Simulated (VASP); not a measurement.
# Ag3TeBr (antiperovskite type (invented)) in VASP: a series of runs

The runs below take Ag3TeBr (antiperovskite type (invented)) through single point, with PBE, r2SCAN.

Program: VASP 6.6.1. These are calculated values, not measurements. Logs are shortened: lines on timing, memory, paths and dates and some standing lists are left out, and cuts for length are marked.

### Step 1. The cell of the first run

It takes space group P4/mmm (No. 123, tetragonal). Conventional cell: a = 5.346 Å, b = 5.346 Å, c = 5.373 Å, α = 90.00°, β = 90.00°, γ = 90.00°. Br (site symmetry 4/mmm) has 12 Ag at 3.78 to 3.79 Å and 8 Te at 4.64 Å within 5.0 Å. Within 3.5 Å of Te (site symmetry 4/mmm) lie 6 Ag at 2.67 to 2.69 Å. Within 3.5 Å of Ag (site symmetry 4/mmm) lie 2 Te at 2.69 Å. Ag (site symmetry mmm) has 2 Te at 2.67 Å within 3.5 Å.

### Step 2. Single point, PBE (strain zz of +0.005)

INCAR

```
SYSTEM = Ag3TeBr
PREC = Accurate ; ENCUT = 520
EDIFF = 1E-6 ; ISMEAR = 0
SIGMA = 0.01 ; LREAL = .False.
LASPH = .True. ; NELM = 80
ALGO = Normal ; ISIF = 2
LWAVE = .False. ; LCHARG = .False.
GGA = PE ; NBANDS = 31
```

KPOINTS

```
regular mesh
0
Gamma
  4 4 4
  0 0 0
```

POSCAR

```
Ag3TeBr
1.0
    5.3461063078      0.0000000000      0.0000000000
    0.0000000000      5.3461063078      0.0000000000
    0.0000000000      0.0000000000      5.3728368393
Br Te Ag
1 1 3
Direct
    0.0000000000      0.0000000000      0.0000000000
    0.5000000000      0.5000000000      0.5000000000
    0.5000000000      0.5000000000      0.0000000000
    0.5000000000      0.0000000000      0.5000000000
    0.0000000000      0.5000000000      0.5000000000
```

Potentials or basis: VASP PAW PBE potentials, release 64 (Br, Te, Ag).

Started as:

```
$ cat potpaw_PBE.64/Br/POTCAR potpaw_PBE.64/Te/POTCAR potpaw_PBE.64/Ag/POTCAR > POTCAR
$ mpirun -np 1 vasp_std > vasp.out
```

OUTCAR:

```text
SYSTEM = Ag3TeBr
   PREC = Accurate
   ENCUT = 520
   EDIFF = 1E-6
   ISMEAR = 0
   LREAL = .False.
   LASPH = .True.
   NELM = 80
   ISIF = 2
   GGA = PE

 ion  position               nearest neighbor table
   1  0.000  0.000  0.000-
   2  0.500  0.500  0.500-   4 2.67   5 2.67   4 2.67   5 2.67   3 2.69   3 2.69
   3  0.500  0.500  0.000-   2 2.69   2 2.69
   4  0.500  0.000  0.500-   2 2.67   2 2.67
   5  0.000  0.500  0.500-   2 2.67   2 2.67

  LATTYP: Found a simple tetragonal cell.
 ALAT       =     5.3461063078
 C/A-ratio  =     1.0050000000

  Lattice vectors:

 A1 = (   5.3461063078,   0.0000000000,   0.0000000000)
 A2 = (   0.0000000000,   5.3461063078,   0.0000000000)
 A3 = (   0.0000000000,   0.0000000000,   5.3728368393)

Analysis of symmetry for initial positions (statically):
=====================================================================
 Subroutine PRICEL returns:
 Original cell was already a primitive cell.

 Routine SETGRP: Setting up the symmetry group for a
 simple tetragonal supercell.

 Subroutine GETGRP returns: Found 16 space group operations
 (whereof 16 operations were pure point group operations)
 out of a pool of 16 trial point group operations.

The static configuration has the point symmetry D_4h.

Analysis of symmetry for dynamics (positions and initial velocities):
=====================================================================
 Subroutine PRICEL returns:
 Original cell was already a primitive cell.

 Routine SETGRP: Setting up the symmetry group for a
 simple tetragonal supercell.

 Subroutine GETGRP returns: Found 16 space group operations
 (whereof 16 operations were pure point group operations)
 out of a pool of 16 trial point group operations.

The dynamic configuration has the point symmetry D_4h.

 Subroutine INISYM returns: Found 16 space group operations
 (whereof 16 operations are pure point group operations),
 and found     1 'primitive' translations

----------------------------------------------------------------------------------------

                                     Primitive cell

  volume of cell :     153.5603

  direct lattice vectors                    reciprocal lattice vectors
     5.346106308  0.000000000  0.000000000     0.187052023  0.000000000  0.000000000
     0.000000000  5.346106308  0.000000000     0.000000000  0.187052023  0.000000000
[... 85 lines left out ...]
   LREAL  =      F    real-space projection
   EDIFFG = 0.1E-04   stopping-criterion for IOM
   NSW    =      0    number of steps for IOM
   IBRION =     -1    ionic relax: 0-MD 1-quasi-New 2-CG
   NFREE  =      0    steps in history (QN), initial steepest desc. (CG)
   ISIF   =      2    stress and relaxation
   ISYM   =      2    0-nonsym 1-usesym 2-fastsym
   POTIM  = 0.5000    time-step for ionic-motion
   TEBEG  =    0.0;   TEEND  =   0.0 temperature during run
   PSTRESS=    0.0 pullay stress
   NELECT =      46.0000    total number of electrons
   NUPDOWN=      -1.0000    fix difference up-down
   EMIN   =  10.00;   EMAX   =-10.00  energy-range for DOS
   EFERMI =   0.00;   METHOD = LEGACY
   ISMEAR =     0;   SIGMA  =   0.01  broadening in eV -4-tet -1-fermi 0-gaus
   EFERMI_NEDOS =   21; number of points for ismear=-14 and -15
   IALGO  =     38    algorithm
   IMIX   =      4    mixing-type and parameters
     AMIX     =   0.40;   BMIX     =  1.00
     AMIX_MAG =   1.60;   BMIX_MAG =  1.00
  volume/ion in A,a.u.               =      30.71       207.26
  Fermi-wavevector in a.u.,A,eV,Ry     =   1.095388  2.069982 16.325278  1.199874
  Thomas-Fermi vector in A             =   2.231710
   LORBIT       =      0    0 simple, 1 ext, 2 COOP (PROOUT), +10 PAW based schemes
   GGA     = PE    functional components
   LHFCALC =     F    Hartree Fock is set to
   AEXX    =    0.0000 exact exchange contribution
   IVDW    =     0    specifies the selected vdW correction
   LEPSILON=     F    determine dielectric tensor
   LRPA    =     F    only Hartree local field effects (RPA)
 non-spin polarized calculation
 Gauss-broadening in eV      SIGMA  =   0.01
  energy-cutoff  :      520.00
  volume of cell :      153.56
 maximum number of plane-waves:      4224
 NGX is ok and might be reduce to    40
   NGX = 19   NGY = 19   NGZ = 19

 number of electron      45.9999963 magnetization

 Free energy of the ion-electron system (eV)
  ---------------------------------------------------
  ext. energy  EPLUGINS =         0.00000000
  ---------------------------------------------------
  free energy    TOTEN  =       -12.77541515 eV

  energy without entropy =      -12.77541515  energy(sigma->0) =      -12.77541515

 E-fermi :   2.3401     XC(G=0):  -8.7858

 val. band max:        2.2773993986   @ k =   0.5000   0.0000   0.5000
 cond. band min:       3.5709174494   @ k =   0.0000   0.0000   0.0000
 fundamental gap:      1.2935180508
 Fermi energy:         2.3400634192

 k-point     1 :       0.0000    0.0000    0.0000
  band No.  band energies     occupation
      1     -10.4004      2.00000
      2      -9.2640      2.00000
      3      -1.3356      2.00000
      4      -1.3157      2.00000
      5      -1.3157      2.00000
      6      -1.1198      2.00000
[... 601 lines left out ...]
     30       9.7294      0.00000
     31       9.7813      0.00000

------------------------ aborting loop because EDIFF is reached ----------------------------------------

  FORCE on cell =-STRESS in cart. coord.  units (eV):
  Direction    XX          YY          ZZ          XY          YZ          ZX
  --------------------------------------------------------------------------------------
  -------------------------------------------------------------------------------------
  Total       -0.1156653     -0.1156653     -0.4055749      0.0000000      0.0000000     -0.0000000
  in kB       -1.2067987     -1.2067987     -4.2315821      0.0000000      0.0000000     -0.0000000
  external PRESSURE =      -2.2150598 kB  Pullay stress =       0.0000000 kB

 VOLUME and BASIS-vectors are now :
 -----------------------------------------------------------------------------
  energy-cutoff  :      520.00
  volume of cell :      153.56
      direct lattice vectors                 reciprocal lattice vectors
     5.346106308  0.000000000  0.000000000     0.187052023  0.000000000  0.000000000
     0.000000000  5.346106308  0.000000000     0.000000000  0.187052023  0.000000000
     0.000000000  0.000000000  5.372836839     0.000000000  0.000000000  0.186121416

 POSITION                                       TOTAL-FORCE (eV/Angst)
 -----------------------------------------------------------------------------------
      0.00000      0.00000      0.00000         0.000000      0.000000      0.000000
      2.67305      2.67305      2.68642         0.000000      0.000000      0.000000
      2.67305      2.67305      0.00000         0.000000      0.000000      0.000000
      2.67305      0.00000      2.68642         0.000000      0.000000      0.000000
      0.00000      2.67305      2.68642         0.000000      0.000000      0.000000
 -----------------------------------------------------------------------------------
    total drift:                               -0.000000     -0.000000     -0.000000

  FREE ENERGIE OF THE ION-ELECTRON SYSTEM (eV)
  ---------------------------------------------------
  free  energy   TOTEN  =       -12.7754151505 eV

  energy  without entropy=      -12.7754151505  energy(sigma->0) =      -12.77541515
```

stdout:

```text
POSCAR found type information on POSCAR BrTeAg
 POSCAR found :  3 types and       5 ions
 scaLAPACK will be used
 LDA part: xc-table for (Slater+PW92), standard interpolation
 POSCAR, INCAR and KPOINTS ok, starting setup
 FFT: planning ... GRIDC
 FFT: planning ... GRID_SOFT
 FFT: planning ... GRID
 WAVECAR not read
 entering main loop
```

Run time: 36 s. Hardware: 1 thread of AMD EPYC 9R45 (Zen 5), shared host; peak memory 0.25 GiB.

What came out:

```yaml
Free_energy: -12.7754 eV
Pressure: -0.2 GPa
Band_gap_on_the_k_mesh: 1.29 eV (least direct gap 1.63 eV)
```

Stress tensor (GPa, compression positive):
```
-0.12  0.00  0.00
 0.00 -0.12  0.00
 0.00  0.00 -0.42
```

Caveat: the cell differs from its parent crystal (strain zz of +0.005); spin-orbit coupling is left out, which moves the levels of the heavy elements. A k mesh can miss the band edges.

### Step 3. Single point, PBE

This run uses another cell than the first one, of 60.69 Å³/atom.

INCAR

```
  PREC = Accurate
  ENCUT = 520
  EDIFF = 1E-6
  ISMEAR = 0
  SIGMA = 0.1
  LREAL = False
  LASPH = True
  NELM = 80
  ALGO = Normal
  ISIF = 2
  LWAVE = False
  LCHARG = False
  GGA = PE
  NBANDS = 31
```

KPOINTS

```
Automatic mesh
0
Gamma
  4 4 4
```

POSCAR, as its differences from that of step 2:

```diff
@@ -2,5 +2,5 @@
 1.0
-    5.3461063078      0.0000000000      0.0000000000
-    0.0000000000      5.3461063078      0.0000000000
-    0.0000000000      0.0000000000      5.3728368393
+    6.7200000000      0.0000000000      0.0000000000
+    0.0000000000      6.7200000000      0.0000000000
+    0.0000000000      0.0000000000      6.7200000000
 Br Te Ag
```

Potentials or basis: VASP PAW PBE potentials, release 64 (Br, Te, Ag).

Started as:

```
$ cat potpaw_PBE.64/Br/POTCAR potpaw_PBE.64/Te/POTCAR potpaw_PBE.64/Ag/POTCAR > POTCAR
$ mpirun -np 1 vasp_std > vasp.out
```

It took 55 s on 1 thread of AMD EPYC 9R45 (Zen 5), shared host; peak memory 0.36 GiB.

It converged, with:

* Free energy: -9.0553 eV
* Pressure: -3.9 GPa
* Band gap on the k mesh: 0.13 eV (least direct gap 0.15 eV)

Levels at points of the mesh, in eV from the valence-band top:
```tsv
k point	band 21	band 22	band 23	band 24	band 25	band 26
(0.00, 0.00, 0.00)	-0.02	-0.02	-0.02	0.13	1.05	1.05
(0.50, 0.00, 0.00)	-0.34	-0.02	-0.02	0.85	1.11	2.71
(0.50, 0.50, 0.00)	0.00	0.00	0.00	0.77	2.90	2.90
(0.50, 0.50, 0.50)	-0.11	-0.11	-0.11	2.88	2.88	2.88
```

Caveat: the cell stands under tension; the smearing spreads over this small gap; semilocal functionals underestimate gaps, and a narrow one can read as zero; spin-orbit coupling is left out, which moves the levels of the heavy elements. A k mesh can miss the band edges.

### Step 4. Single point, r2SCAN

This run uses another cell than the first one, of 30.56 Å³/atom.

POSCAR, as its differences from that of step 3:

```diff
@@ -2,5 +2,5 @@
 1.0
-    6.7200000000      0.0000000000      0.0000000000
-    0.0000000000      6.7200000000      0.0000000000
-    0.0000000000      0.0000000000      6.7200000000
+    5.3461063078      0.0000000000      0.0000000000
+    0.0000000000      5.3461063078      0.0000000000
+    0.0000000000      0.0000000000      5.3461063078
 Br Te Ag
```

INCAR.step1

```
SYSTEM = Ag3TeBr
PREC = Accurate
ENCUT = 520
ISMEAR = 0
SIGMA = 0.01
LREAL = .FALSE.
LASPH = .TRUE.
NELM = 60
NBANDS = 31
GGA = PE
ALGO = Normal
EDIFF = 1E-4
LWAVE = .TRUE.
LCHARG = .FALSE.
```

INCAR.step2

```
SYSTEM = Ag3TeBr
PREC = Accurate
ENCUT = 520
EDIFF = 1E-7
ISMEAR = 0
SIGMA = 0.01
LREAL = .FALSE.
LASPH = .TRUE.
NELM = 60
ALGO = Normal
ISIF = 2
LWAVE = .FALSE.
LCHARG = .TRUE.
METAGGA = R2SCAN
LMIXTAU = .TRUE.
LELF = .TRUE.
LVHAR = .TRUE.
NBANDS = 31
ISTART = 1
```

KPOINTS

```
Automatic mesh
0
G
  6 6 6
  0 0 0
```

Potentials or basis: VASP PAW PBE potentials, release 64 (Br, Te, Ag).

Started as:

```
$ cat potpaw_PBE.64/Br/POTCAR potpaw_PBE.64/Te/POTCAR potpaw_PBE.64/Ag/POTCAR > POTCAR
$ cp INCAR.step1 INCAR
$ mpirun -np 1 vasp_std > vasp.out
$ cp INCAR.step2 INCAR
$ mpirun -np 1 vasp_std > vasp.out
```

OUTCAR:

```text
SYSTEM = Ag3TeBr
   PREC = Accurate
   ENCUT = 520
   EDIFF = 1E-7
   ISMEAR = 0
   LREAL = .FALSE.
   LASPH = .TRUE.
   NELM = 60
   ISIF = 2
   METAGGA = R2SCAN
   ISTART = 1

 ion  position               nearest neighbor table
   1  0.000  0.000  0.000-
   2  0.500  0.500  0.500-   3 2.67   4 2.67   5 2.67   3 2.67   4 2.67   5 2.67
   3  0.500  0.500  0.000-   2 2.67   2 2.67
   4  0.500  0.000  0.500-   2 2.67   2 2.67
   5  0.000  0.500  0.500-   2 2.67   2 2.67

  LATTYP: Found a simple cubic cell.
 ALAT       =     5.3461063078

  Lattice vectors:

 A1 = (   5.3461063078,   0.0000000000,   0.0000000000)
 A2 = (   0.0000000000,   5.3461063078,   0.0000000000)
 A3 = (   0.0000000000,   0.0000000000,   5.3461063078)

Analysis of symmetry for initial positions (statically):
=====================================================================
 Subroutine PRICEL returns:
 Original cell was already a primitive cell.

 Routine SETGRP: Setting up the symmetry group for a
 simple cubic supercell.

 Subroutine GETGRP returns: Found 48 space group operations
[... 168 lines left out ...]

 val. band max:        2.0332192805   @ k =   0.5000   0.5000   0.0000
 cond. band min:       3.8280116205   @ k =   0.0000   0.0000   0.0000
 fundamental gap:      1.7947923400
 Fermi energy:         2.0771139807

 k-point     1 :       0.0000    0.0000    0.0000
  band No.  band energies     occupation
      1     -11.1456      2.00000
      2      -9.8401      2.00000
      3      -1.5980      2.00000
      4      -1.5980      2.00000
      5      -1.5980      2.00000
      6      -1.3732      2.00000
[... 669 lines left out ...]
     30      10.0883      0.00000
     31      10.0883      0.00000

------------------------ aborting loop because EDIFF is reached ----------------------------------------

  FORCE on cell =-STRESS in cart. coord.  units (eV):
  Direction    XX          YY          ZZ          XY          YZ          ZX
  --------------------------------------------------------------------------------------
  -------------------------------------------------------------------------------------
  Total       -1.1769534     -1.1769534     -1.1769534     -0.0000000     -0.0000000      0.0000000
  in kB      -12.3411912    -12.3411912    -12.3411912     -0.0000000     -0.0000000      0.0000000
  external PRESSURE =     -12.3411912 kB  Pullay stress =       0.0000000 kB

 VOLUME and BASIS-vectors are now :
 -----------------------------------------------------------------------------
  energy-cutoff  :      520.00
  volume of cell :      152.80
      direct lattice vectors                 reciprocal lattice vectors
     5.346106308  0.000000000  0.000000000     0.187052023  0.000000000  0.000000000
     0.000000000  5.346106308  0.000000000     0.000000000  0.187052023  0.000000000
     0.000000000  0.000000000  5.346106308     0.000000000  0.000000000  0.187052023

 POSITION                                       TOTAL-FORCE (eV/Angst)
 -----------------------------------------------------------------------------------
      0.00000      0.00000      0.00000         0.000000      0.000000      0.000000
      2.67305      2.67305      2.67305         0.000000      0.000000      0.000000
      2.67305      2.67305      0.00000         0.000000      0.000000      0.000000
      2.67305      0.00000      2.67305         0.000000      0.000000      0.000000
      0.00000      2.67305      2.67305         0.000000      0.000000      0.000000
 -----------------------------------------------------------------------------------
    total drift:                               -0.000000     -0.000000     -0.000000

  FREE ENERGIE OF THE ION-ELECTRON SYSTEM (eV)
  ---------------------------------------------------
  free  energy   TOTEN  =      -102.7670408975 eV

  energy  without entropy=     -102.7670408975  energy(sigma->0) =     -102.76704090
```

OSZICAR.step1:

```text
N       E                     dE             d eps       ncg     rms          rms(c)
DAV:   1     0.257982133133E+03    0.25798E+03   -0.20691E+04  1240   0.130E+03
DAV:   2    -0.206079839259E+01   -0.26004E+03   -0.24303E+03  1402   0.264E+02
DAV:   3    -0.136606962371E+02   -0.11600E+02   -0.11474E+02  1450   0.533E+01
DAV:   4    -0.138009738577E+02   -0.14028E+00   -0.14025E+00  1470   0.626E+00
DAV:   5    -0.138020457859E+02   -0.10719E-02   -0.10719E-02  1485   0.557E-01    0.748E+00
DAV:   6    -0.128005631067E+02    0.10015E+01   -0.23255E+00  1385   0.152E+01    0.569E+00
DAV:   7    -0.127884734696E+02    0.12090E-01   -0.99500E-01  1303   0.381E+00    0.346E+00
DAV:   8    -0.127772465511E+02    0.11227E-01   -0.59018E-02  1408   0.173E+00    0.113E+00
DAV:   9    -0.127738068899E+02    0.34397E-02   -0.11883E-02  1332   0.750E-01    0.160E-01
DAV:  10    -0.127741845415E+02   -0.37765E-03   -0.11862E-03  1408   0.165E-01    0.113E-01
DAV:  11    -0.127744134035E+02   -0.22886E-03   -0.32413E-04  1158   0.119E-01    0.372E-02
DAV:  12    -0.127744029865E+02    0.10417E-04   -0.32498E-05   739   0.390E-02
   1 F= -.12774403E+02 E0= -.12774403E+02  d E =-.741964E-27
```

Run time: 3.1 min. Hardware: 1 thread of AMD EPYC 9R45 (Zen 5), shared host; peak memory 0.28 GiB.

What came out:

- Free energy: -102.7670 eV
- Pressure: -1.2 GPa
- Band gap on the k mesh: 1.79 eV (least direct gap 2.08 eV)

Levels at points of the mesh, in eV from the valence-band top:
```
           k point  band 19  band 20  band 21  band 22  band 23  band 24  band 25  band 26  band 27  band 28
(0.00, 0.00, 0.00)    -2.53    -2.53    -0.74    -0.74    -0.74     1.79     2.34     2.34     7.92     7.92
(0.50, 0.00, 0.00)    -1.47    -1.47    -1.07    -0.74    -0.74     2.63     2.92     5.68     5.72     6.29
(0.50, 0.50, 0.00)    -1.95    -0.87    -0.57     0.00     0.00     2.08     2.88     5.50     5.50     7.02
(0.50, 0.50, 0.50)    -1.37    -1.37    -0.76    -0.76    -0.76     4.34     4.34     4.34     6.99     6.99
```

Caveat: the PAW data sets were made with another functional, which shifts forces and pressure a little; spin-orbit coupling is left out, which moves the levels of the heavy elements. A k mesh can miss the band edges.

### Step 5. Summary

```tsv
level	cell	k mesh	smearing	gap on the mesh (eV)	pressure (GPa)
PBE	a = 5.346, b = 5.346, c = 5.373 Å, 5 atoms	4 × 4 × 4	gaussian 0.01 eV	1.29	-0.2
PBE	a = 6.720 Å, 5 atoms	4 × 4 × 4	gaussian 0.1 eV	0.13	-3.9
r2SCAN	a = 5.346 Å, 5 atoms	6 × 6 × 6	gaussian 0.01 eV	1.79	-1.2
```

Alike in all rows: task single point; potentials or basis VASP PAW PBE potentials, release 64 (Br, Te, Ag); no spin polarisation; cutoff (eV) 520.

Caveats: spin-orbit coupling is left out, which moves the levels of the heavy elements; the cell stands under tension (at least some runs); the smearing spreads over this small gap (at least some runs); semilocal functionals underestimate gaps, and a narrow one can read as zero (at least some runs); the PAW data sets were made with another functional, which shifts forces and pressure a little (at least some runs).

Total energies depend on the potentials used, so only differences within one code and one set of settings carry meaning.

The gap in the log of VASP goes by the Fermi energy; the results here count the filled bands.